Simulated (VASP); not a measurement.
VASP runs on AuZn (CsCl type) share one base input (PBE GGA, plane waves, VASP's PBE PAW potentials (set 64)) and change the settings named in each case.

### INCAR
```
ISIF  =  2   ! forces and stress, cell fixed
ENCUT  =  400   ! plane-wave cut-off (eV)
LREAL  =  F
GGA  =  PE   ! PBE
EDIFF  =  1E-6
LASPH  =  T   ! aspherical one-centre terms
ISMEAR  =  1
NELM  =  100   ! most electronic steps
LCHARG  =  F
SIGMA  =  0.1   ! width (eV)
PREC  =  Accurate
LMAXMIX  =  6   ! l cut-off of mixed one-centre charges
SYSTEM  =  AuZn
ALGO  =  Normal   ! blocked Davidson
LWAVE  =  F
```

KPOINTS:
```
kpoints
0
G
10 11 10
0 0 0
```

File POSCAR:
```
AuZn
1.0
  3.1968130000   0.0000000000   0.0000000000
  0.0000000000   3.0925390000   0.0000000000
  0.0000000000   0.0000000000   3.2034120000
Zn Au
1 1
Cart
  1.5984065000   1.5462695000   1.6017060000
  0.0803774693   0.0000000000   0.0000000000
```

POTCAR, in this order: Zn Au (PBE.64 set). Program: vasp_std.

| change | pressure (GPa) | electronic steps |
|---|---|---|
| base run | 2.74 | 12 |
| EDIFF = 1E-2 | [?] | 8 |
| EDIFF = 1E-3 | 2.47 | 9 |
| EDIFF = 1E-4 | 2.21 | 9 |
| EDIFF = 1E-5 | 2.63 | 11 |
| EDIFF = 1E-8 | 2.77 | 15 |

Complete the blanks.

- EDIFF = 1E-2, pressure (GPa): 0.92

Unless said otherwise, spin-orbit coupling is left out, though it shifts the bands of the heavy elements here.

Left out are runs that ran out of time, are held back, or changed the cell or the kind of run, fixed moments of cells without a moment, rows past the twelfth, gaps on odd meshes, pressures of charged cells and columns that move by less than the noise.

The compound is AuZn in the CsCl type structure. The cell was not relaxed at this level, it is distorted from the ideal structure. The electron count is odd and the run is not spin-polarised, which forces a metal.
